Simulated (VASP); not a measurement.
```
Pt16H
1.0
    5.60979     0.00000     0.00000
    0.00000     5.60979     0.00000
    0.00000     0.00000    20.11695
Pt H
16 1
Direct
  0.25000   0.25000   0.35211
  0.75000   0.25000   0.35211
  0.25000   0.75000   0.35211
  0.75000   0.75000   0.35211
  0.00000   0.00000   0.45070
  0.50000   0.00000   0.45070
  0.00000   0.50000   0.45070
  0.50000   0.50000   0.45070
  0.25000   0.25000   0.54930
  0.75000   0.25000   0.54930
  0.25000   0.75000   0.54930
  0.75000   0.75000   0.54930
  0.00000   0.00000   0.64789
  0.50000   0.00000   0.64789
  0.00000   0.50000   0.64789
  0.50000   0.50000   0.64789
  0.25000   0.25000   0.69829
```

All values below come from PBE GGA, VASP's PBE PAW potentials (set 64) (plane waves; VASP). Run with PREC = Normal, EDIFF = 1E-5, 400 eV cut-off, 5×5×1 Γ-centred mesh, first-order Methfessel-Paxton smearing of 0.10 eV, potentials Pt H.

Task: The ions are relaxed at fixed cell, keeping the symmetry, so that H can move only along the surface normal above its fourfold hollow site. What does this cell relax into?

Result: 
```
Pt16H
1.0
    5.60979     0.00000     0.00000
    0.00000     5.60979     0.00000
    0.00000     0.00000    20.11695
Pt H
16 1
Direct
  0.25000   0.25000   0.35586
  0.75000   0.25000   0.35641
  0.25000   0.75000   0.35641
  0.75000   0.75000   0.35653
  0.99933   0.99933   0.45201
  0.50067   0.99933   0.45201
  0.99933   0.50067   0.45201
  0.50067   0.50067   0.45201
  0.25000   0.25000   0.54723
  0.75000   0.25000   0.54952
  0.25000   0.75000   0.54952
  0.75000   0.75000   0.55263
  0.00265   0.00265   0.64713
  0.49735   0.00265   0.64713
  0.00265   0.49735   0.64713
  0.49735   0.49735   0.64713
  0.25000   0.25000   0.67762
```

Task: How much energy does the relaxation gain?

Result: The energy (σ→0) changes by -17.6 meV/atom, in 12 ionic steps.

| step | E(σ→0) (eV) | max force (eV/Å) | pressure (GPa) | volume (Å³) |
|---|---|---|---|---|
| 1 | -93.7425 | 1.008 | -3.60 | 633.08 |
| 2 | -93.8375 | 0.881 | -3.37 | 633.08 |
| 3 | -93.8950 | 0.685 | -2.95 | 633.08 |
| 4 | -93.9681 | 0.481 | -2.80 | 633.08 |
| 5 | -93.9932 | 0.281 | -2.62 | 633.08 |
| 6 | -94.0199 | 0.183 | -2.41 | 633.08 |
| 7 | -94.0276 | 0.340 | -2.25 | 633.08 |
| 8 | -94.0381 | 0.097 | -2.16 | 633.08 |
| 9 | -94.0403 | 0.077 | -2.10 | 633.08 |
| 10 | -94.0403 | 0.081 | -2.09 | 633.08 |
| 11 | -94.0419 | 0.056 | -2.04 | 633.08 |
| 12 | -94.0421 | 0.029 | -2.06 | 633.08 |

The cell is a thin slab with vacuum, built from Pt (fcc): (100) face, unreconstructed, H adsorbed in the fourfold hollow. Symmetry cancels the sideways forces on H, so this run doesn't show whether the hollow is a true minimum or whether H prefers another site.
